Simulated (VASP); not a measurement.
Computed with PBEsol GGA, VASP's PBE PAW potentials (set 64) (plane waves; VASP 6.6.1).

VASP ran on this input.

**INCAR**
```
ALGO=Normal
EDIFF=1E-6
ENCUT=300
GGA=PS
ISIF=2
ISMEAR=0
LASPH=.TRUE.
LCHARG=.FALSE.
LMAXMIX=4
LREAL=.FALSE.
LWAVE=.FALSE.
NELM=100
PREC=Accurate
SIGMA=0.272
SYSTEM=Sb
```

POSCAR:
```
Sb
1
    3.1514820000     0.0000000000     0.0000000000
    0.0000000000     3.1514820000     0.0000000000
    0.0000000000     0.0000000000     3.1514820000
Sb
1
Direct
  0.0000000000   0.0000000000   0.0000000000
```

**KPOINTS**
```
Regular mesh
0
Gamma
14 14 14
0 0 0
```

POTCAR, in this order: Sb (PBE.64 set). Program: vasp_std.

What VASP printed:

**OSZICAR**
```
       N       E                     dE             d eps       ncg     rms          rms(c)
DAV:   1     0.371537531533E+01    0.37154E+01   -0.11384E+03  1440   0.325E+02
DAV:   2    -0.436186725005E+01   -0.80772E+01   -0.77702E+01  1974   0.563E+01
DAV:   3    -0.450987532980E+01   -0.14801E+00   -0.14575E+00  1674   0.808E+00
DAV:   4    -0.451062868080E+01   -0.75335E-03   -0.75288E-03  2226   0.712E-01
DAV:   5    -0.451062932472E+01   -0.64392E-06   -0.64379E-06  1758   0.142E-02    0.170E+00
DAV:   6    -0.450997736664E+01    0.65196E-03   -0.66973E-04  1824   0.191E-01    0.997E-01
DAV:   7    -0.450947669866E+01    0.50067E-03   -0.15285E-03  1602   0.284E-01    0.628E-02
DAV:   8    -0.450948370283E+01   -0.70042E-05   -0.44714E-05  1848   0.581E-02    0.539E-03
DAV:   9    -0.450948464389E+01   -0.94106E-06   -0.74674E-07  1980   0.783E-03
   1 F= -.45094846E+01 E0= -.44994453E+01  d E =-.200788E-01
```

OUTCAR:
```
------------------------ aborting loop because EDIFF is reached ----------------------------------------
  FORCE on cell =-STRESS in cart. coord.  units (eV):
  Direction    XX          YY          ZZ          XY          YZ          ZX
  --------------------------------------------------------------------------------------
  Total       -0.8569209     -0.8569209     -0.8569209     -0.0000000     -0.0000000     -0.0000000
  in kB      -43.8638585    -43.8638585    -43.8638585     -0.0000000     -0.0000000     -0.0000000
  external PRESSURE =     -43.8638585 kB  Pullay stress =       0.0000000 kB
  volume of cell :       31.30
      direct lattice vectors                 reciprocal lattice vectors
     3.151482000  0.000000000  0.000000000     0.317311030  0.000000000  0.000000000
     0.000000000  3.151482000  0.000000000     0.000000000  0.317311030  0.000000000
     0.000000000  0.000000000  3.151482000     0.000000000  0.000000000  0.317311030
 POSITION                                       TOTAL-FORCE (eV/Angst)
 -----------------------------------------------------------------------------------
      0.00000      0.00000      0.00000         0.000000      0.000000      0.000000
 -----------------------------------------------------------------------------------
    total drift:                               -0.000000     -0.000000      0.000000
  FREE ENERGIE OF THE ION-ELECTRON SYSTEM (eV)
  ---------------------------------------------------
  free  energy   TOTEN  =        -4.5094846439 eV

  energy  without entropy=       -4.4894058730  energy(sigma->0) =       -4.49944526
```
(Selected blocks of OUTCAR.)

**OUTCAR**
```
 val. band max:        6.3073517353   @ k =   0.5000   0.4286   0.3571

 cond. band min:       6.3365340957   @ k =   0.4286   0.2857   0.2857


 Fermi energy:         6.3331601902

 k-point     1 :       0.0000    0.0000    0.0000
  band No.  band energies     occupation
      1      -5.6426      2.00000
      2       9.5365      0.00000
      3       9.5365      0.00000
      4       9.5365      0.00000
      5      13.3007      0.00000
      6      13.3007      0.00000

 k-point     2 :       0.0714    0.0000    0.0000
  band No.  band energies     occupation
      1      -5.5723      2.00000
      2       8.6444      0.00000
      3       9.6050      0.00000
      4       9.6050      0.00000
      5      13.3582      0.00000
      6      13.7813      0.00000

 k-point     3 :       0.1429    0.0000    0.0000
  band No.  band energies     occupation
      1      -5.3634      2.00000
      2       7.0067      0.00046
      3       9.8051      0.00000
      4       9.8051      0.00000
      5      13.5304      0.00000
      6      14.1160      0.00000

 k-point     4 :       0.2143    0.0000    0.0000
  band No.  band energies     occupation
      1      -5.0243      2.00000
      2       5.3244      2.00000
      3      10.1195      0.00000
      4      10.1195      0.00000
      5      13.8129      0.00000
      6      14.4603      0.00000

 k-point     5 :       0.2857    0.0000    0.0000
  band No.  band energies     occupation
      1      -4.5746      2.00000
      2       3.7740      2.00000
      3      10.5139      0.00000
      4      10.5139      0.00000
      5      14.1959      0.00000
      6      14.9173      0.00000

 k-point     6 :       0.3571    0.0000    0.0000
  band No.  band energies     occupation
      1      -4.0613      2.00000
      2       2.4531      2.00000
      3      10.9274      0.00000
      4      10.9274      0.00000
      5      14.6530      0.00000
      6      15.5012      0.00000
...
```

Unless said otherwise, spin-orbit coupling is left out, though it shifts the bands of the heavy elements here.

The structure comes from a computed database's Sb entry (Pm-3m); how it stands against other phases isn't given here. The cell was not relaxed at this level.
